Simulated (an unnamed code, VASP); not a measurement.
## Cross-check of LaGaBiAs between VASP and the unnamed code

Aim: how closely do two programs agree when they are given the same cell, functional and k mesh? The cell is invented: As first built, before any earlier steps moved the atoms (in the runner's words): it takes the InGaAs2 structure with some of its atoms replaced by other elements, volume scaled by an estimate. It may not be a known or stable phase. The cell is taken from a series of VASP runs on this material, whose earlier steps may have relaxed, scaled or displaced it; both programs get it as it stands.

Program: the unnamed code. Level of theory: plane waves, with VASP 6.6.1 beside it; band structure at r2SCAN with D4, single point at r2SCAN with D4 and electric field gradients at r2SCAN with D4. Results are calculated unless marked as measured.

### Step 1. Set-up

It takes space group R3m (No. 160, trigonal). Conventional cell: a = 4.306 Å, b = 4.306 Å, c = 24.860 Å, α = 90.00°, β = 90.00°, γ = 120.00°. Nearest to Bi lie 1 Ga at 2.73 Å and 3 La at 3.09 Å. La has 1 As at 3.03 Å and 3 Bi at 3.09 Å nearest. As has 3 Ga at 2.58 Å and 1 La at 3.03 Å nearest. Nearest to Ga lie 3 As at 2.58 Å and 1 Bi at 2.73 Å. As first built, before any earlier steps moved the atoms (in the runner's words): sites of the InGaAs2 structure (space group 160) filled with other elements, volume scaled by an estimate. Farther neighbours are not listed.

### Step 2. The unnamed code: band structure, r2SCAN with D4

The unnamed code runs on its default PAW (the set named soft_2) files.

A single point gives forces, pressure and levels at one fixed geometry, so differences don't come from the geometry; what else differs is listed under the comparison.

input.yaml reads:

```yaml
crystal:
  lattice:
    - [2.1532386967, 1.2431726412, 8.2865368451]
    - [-2.1532386967, 1.2431726412, 8.2865368451]
    - [0.0, -2.4863452822, 8.2865368451]
  atoms:
    - { symbol: Bi, position: [0.0189236678, 0.0189236678, 0.0189236678] }
    - { symbol: La, position: [0.6120083952, 0.6120083952, 0.6120083952] }
    - { symbol: As, position: [0.4902051765, 0.4902051765, 0.4902051765] }
    - { symbol: Ga, position: [0.1288637606, 0.1288637606, 0.1288637606] }
hamiltonian:
  xc: r2scan
  pseudopotentials: { kind: paw }
  dispersion: d4
kpoints:
  mp_grid: { grid: [6, 6, 6] }
  band_path:
    path:
      - [0.0, 0.0, 0.0]
      - [0.13333, 0.0, 0.0]
      - [0.3, 0.0, 0.0]
      - [0.46667, 0.0, 0.0]
      - [0.5, 0.03633, -0.03633]
      - [0.5, 0.09689, -0.09689]
      - [0.5, 0.15745, -0.15745]
      - [0.77588, 0.5, 0.22412]
      - [0.66978, 0.5, 0.33022]
      - [0.56367, 0.5, 0.43633]
      - [0.46667, 0.46667, 0.46667]
      - [0.3, 0.3, 0.3]
      - [0.13333, 0.13333, 0.13333]
      - [0.0, 0.0, 0.0]
      - [0.11361, 0.0, -0.11361]
      - [0.2045, 0.0, -0.2045]
      - [0.31811, 0.0, -0.31811]
      - [0.62733, 0.37267, 0.0]
      - [0.57428, 0.42572, 0.0]
      - [0.52122, 0.47878, 0.0]
      - [0.52122, 0.52122, 0.02422]
      - [0.57428, 0.57428, 0.08478]
      - [0.62733, 0.62733, 0.14534]
      - [0.64855, 0.64855, 0.20289]
      - [0.5955, 0.5955, 0.309]
      - [0.54244, 0.54244, 0.41511]
      - [0.5, 0.0, 0.0]
      - [0.60611, 0.11361, 0.11361]
      - [0.71222, 0.22722, 0.22722]
      - [0.81833, 0.34084, 0.34084]
    npoints: 1
scf:
  occupations: { method: fermi_dirac, width: 0.05 }
  n_extra_bands: 8
output:
  forces: true
  stress: true
  eigenvalues: true
```

Run with:

```sh
dft run input.yaml --threads 2 --pin off --max-ram 4608MiB --backend cpu --events-out ev --progress --plain --runs-dir out
```

Numbers of over 12 decimals in the logs are rounded to 6 here.

Log:

```text
basis.fft_grid_basis auto: the FFT boxes are laid along the combinations [[1, 0, -1], [0, 1, -1], [0, 0, 1]] of the cell's own vectors, 4.306, 4.306 and 8.652 Å long. The dense box has 32×32×64 points. Along the cell's own vectors, as sized, it would have 64×64×64, 4.00 times as many. Of the 6 symmetry operations that the crystal satisfies within crystal.symmetry.tolerance (time reversal apart; of a slab, those that  [...]
scf.n_extra_bands = 8 over 27 filled bands (N_el = 54.0): the run solves 35 bands
Engine: dft, aarch64-unknown-linux-gnu
Pseudopotentials: kind: paw
Pseudopotential: Bi, paw, valence charge 15, recommended cutoff 500 eV (meta_gga), Bi.paw
Pseudopotential: La, paw, valence charge 11, recommended cutoff 500 eV (meta_gga), La.paw
Pseudopotential: As, paw, valence charge 15, recommended cutoff 500 eV (meta_gga), As.paw
Pseudopotential: Ga, paw, valence charge 13, recommended cutoff 500 eV (meta_gga), Ga.paw
Functional definition: r2SCAN
  parameter k0 = 0.174
  parameter k1 = 0.065
  parameter a1 = 4.9479
  exchange = r2scan_x(k0 = k0, k1 = k1, a1 = a1)
  correlation = r2scan_c
Crystal: 4 atoms, lattice volume = 133.091 Å³
Basis set: ecut = 500 eV, 3391 PW (Γ), FFT grids on a1−a3, a2−a3, a3, exchange–correlation on 128×128×256 points (64 copies of the dense FFT grid, shifted against one another)
Bands: 35, of which v1, the nominal top of the filled ones, is band 27 counted from 1 (26 counted from 0)
Symmetry: 6 space group operations
Space group: R3m (ITA 160), of the structure as read, at distance tolerance 5.1e-5 Å
k-points: 32 of 216 (time reversal used)
Non-local potential: Bi, projectors of the file, l = 0: 2, l = 1: 2, l = 2: 2, l = 3: 2
Non-local potential: La, projectors of the file, l = 0: 3, l = 1: 2, l = 2: 2, l = 3: 3
Non-local potential: As, projectors of the file, l = 0: 2, l = 1: 2, l = 2: 3, l = 3: 1
Non-local potential: Ga, projectors of the file, l = 0: 2, l = 1: 2, l = 2: 3, l = 3: 1
PAW form: soft (Blöchl's): semilocal exchange-correlation on the pseudo side does not see the compensation charge
PAW frozen core: Bi, regenerated for the run's functional (the file was generated under x = pbe(κ = 0.804, μ = 0.219515), c = pbe(β = 0.066725))
PAW frozen core: La, regenerated for the run's functional (the file was generated under x = pbe(κ = 0.804, μ = 0.219515), c = pbe(β = 0.066725))
PAW frozen core: As, regenerated for the run's functional (the file was generated under x = pbe(κ = 0.804, μ = 0.219515), c = pbe(β = 0.066725))
PAW frozen core: Ga, regenerated for the run's functional (the file was generated under x = pbe(κ = 0.804, μ = 0.219515), c = pbe(β = 0.066725))
PAW one-centre angular grid: Bi, 590 points (default); XC on 160 Gauss nodes
PAW one-centre angular grid: La, 974 points (default); XC on 160 Gauss nodes
PAW one-centre angular grid: As, 590 points (default); XC on 160 Gauss nodes
PAW one-centre angular grid: Ga, 590 points (default); XC on 160 Gauss nodes
Initial density: superposition of atomic densities (neutral atoms: chi_scale 0, normalization atom), corrected by the library's trained network
Initial wavefunctions: pseudopotential atomic-orbital guess
Functional: x = r2scan, c = r2scan; τ floored in thin density (d = 2e-4 eV/Å³)
SCF iter   1: F=—  HF=-27332.224033 eV  |F-HF|=—  |Δ(HF+E_count)|=         —  Δρ=8.45e-3  dr2=2.91e-1  dr2_τ=1.08e-2  ethr=1.77e-3  ⟨swp⟩=6.1  Hψ=4714  notcnv=0  defer=6
preconditioner: auto → LDOS  [insulator: Δε(μ)=0.561 eV  Ē_g=12.618 eV  σ=0.050 eV  W_gap=0.79  n_scr=30 (ndim 8)  ℏωp=18.2 eV  f_vac=0.034  D(μ)=0.97/eV (n_scr^D=2)  ε∞_Penn≈3.1  β→1.0]
SCF iter   2: F=—  HF=-27332.313918 eV  |F-HF|=—  |Δ(HF+E_count)|=   8.99e-2  Δρ=6.74e-3  dr2=4.40e-1  dr2_τ=4.21e-3  ethr=5.40e-4  ⟨swp⟩=4.5  Hψ=3083  notcnv=0  defer=70
SCF iter   3: F=—  HF=-27332.239187 eV  |F-HF|=—  |Δ(HF+E_count)|=   7.47e-2  Δρ=1.55e-3  dr2=1.11e-2  dr2_τ=1.69e-4  ethr=5.40e-4  ⟨swp⟩=3.8  Hψ=1930  notcnv=0  defer=70
SCF iter   4: F=—  HF=-27332.238344 eV  |F-HF|=—  |Δ(HF+E_count)|=   8.42e-4  Δρ=7.41e-4  dr2=7.91e-4  dr2_τ=1.97e-5  ethr=2.05e-5  ⟨swp⟩=2.1  Hψ=1949  notcnv=0  defer=71
SCF iter   5: F=—  HF=-27332.238549 eV  |F-HF|=—  |Δ(HF+E_count)|=   2.04e-4  Δρ=2.29e-4  dr2=6.06e-5  dr2_τ=2.79e-6  ethr=1.46e-6  ⟨swp⟩=2.0  Hψ=1709  notcnv=0  defer=70
SCF iter   6: F=—  HF=-27332.238636 eV  |F-HF|=—  |Δ(HF+E_count)|=   8.76e-5  Δρ=6.42e-5  dr2=9.51e-6  dr2_τ=2.85e-7  ethr=1.12e-7  ⟨swp⟩=2.0  Hψ=1803  notcnv=0  defer=70
SCF iter   7: F=—  HF=-27332.238638 eV  |F-HF|=—  |Δ(HF+E_count)|=   1.70e-6  Δρ=3.06e-5  dr2=1.17e-6  dr2_τ=3.91e-8  ethr=1.76e-8  ⟨swp⟩=2.0  Hψ=1730  notcnv=0  defer=70
SCF iter   8: F=—  HF=-27332.238639 eV  |F-HF|=—  |Δ(HF+E_count)|=   5.91e-7  Δρ=9.51e-6  dr2=1.62e-7  dr2_τ=4.16e-9  ethr=2.16e-9  ⟨swp⟩=2.1  Hψ=1761  notcnv=0  defer=70
SCF iter   9: F=-27332.238639 eV  HF=-27332.238639 eV  |F-HF|=3.00e-9  |Δ(HF+E_count)|=   8.39e-8  Δρ=2.23e-6  dr2=5.90e-9  dr2_τ=1.94e-10  ethr=1.85e-10  ⟨swp⟩=11.2  Hψ=5340  notcnv=0
SCF 1 converged in 9 iterations: F = -27332.238639 eV  dr2 = 5.90e-9
  greatest PAW one-centre occupation: 0.999 electrons in one spin orbital (limit 2), on the As atom at site 2 (counted from 0), in its partial waves of l = 2
NSCF: frozen V_eff on 30 k-points
SCF converged after 9 iterations
Free energy (F): -27332.238639 eV
Harris-Foulkes:  -27332.238639 eV  (|F-HF|=3.00e-9)
Internal energy: -27332.229453 eV  (E = F + TS)
E sigma→0 (E₀):  -27332.234046 eV
Entropy (-TS):   -0.009186 eV (-2.296 meV/atom)
Fermi energy:    7.847889 eV
--- Per-component energies (eV) ---
  E_band       = -558.257283
  E_kinetic    = 712.701500
  E_local      = -6764.152682  (includes V_loc(G=0)·N_el)
  E_nonlocal   = 409.744445
  E_hartree    = 3039.824628
  E_xc         = -407.565904
  E_vxc        = -458.178893  (∫ρ·V_xc dr)
  E_paw        = -19978.922906  (= ΣΔE_a)
  E_vpaw       = -564.640746  (= ΣTr[D̂ρ^β])
  E_aug_tail   = -0.000308  (compensation charges beyond the density's cutoff)
  E_vtau       = 26.621904  (kinetic-family band-sum trace: ∫τ·v_τ [+ j·A + Jᵃ·Aᵃ] dr)
  E_ewald      = -4342.229283
  E_disp       = -0.462525  (pairwise vdW)
  E_core_change = -1.166418  (= ΣΔE_core)
  E_smearing   = -0.009186  (= −TS)
  E_closure    = -0.000000  (closes the sum)
  Σ components = -27332.238639   (vs F -27332.238639, Δ=0.00e0)
--- Forces (eV/Å), atoms counted from 1 ---
  atom   1  Bi     0.00000000     0.00000000     0.02005329
  atom   2  La     0.00000000    -0.00000000    -0.01129520
  atom   3  As     0.00000000    -0.00000000    -0.00939742
  atom   4  Ga    -0.00000000     0.00000000     0.00067504
  max |Σ_I F_I| component: 3.57e-5 eV/Å
--- Stress (GPa, compression-positive) ---
        0.074114       0.000000       0.000000
        0.000000       0.074114       0.000000
        0.000000       0.000000       0.181181
  P = ⅓ Tr σ = 0.1098 GPa (1.098 kbar)
--- Band table (eV; the first three rows and the last of 32) ---
  k-point 0: bands = [... 23 lower, 6.5234, 6.5234, 7.1399, 7.5856, 7.5856, 9.5658, 9.9098, 9.9098, ... 4 higher]
  k-point 1: bands = [... 23 lower, 6.1412, 6.4175, 6.9001, 7.6952, 8.5661, 9.3707, 9.8122, 9.9727, ... 4 higher]
  k-point 2: bands = [... 23 lower, 5.5743, 6.0034, 6.5700, 7.7619, 8.5449, 9.1579, 9.5338, 9.9191, ... 4 higher]
  k-point 31: bands = [... 23 lower, 6.4511, 6.4511, 7.5476, 7.7002, 7.7002, 8.7674, 9.9016, 9.9896, ... 4 higher]
```

The job ended after 47 s (2 threads of Arm Neoverse N1, shared host; peak memory 0.71 GiB; 92 s of CPU time).

The column dr2 measures how far the density is from self-consistency, as an energy; F and HF (Harris–Foulkes) agree once it is small.

(Continued in part 2 of 3.)

[Lines on the potential files, build, host, timing and source positions are cut from VASP's logs without a mark.]

[Logs are printed without paths, hosts, clocks, repeated set-up lines and the standing remarks that a program may print on its own settings, such as how far it seeks lower states.]

[Hosts, paths, dates, database ids (printed as entryN), source tags and the programs' standing remarks are cut or masked in the printed files.]
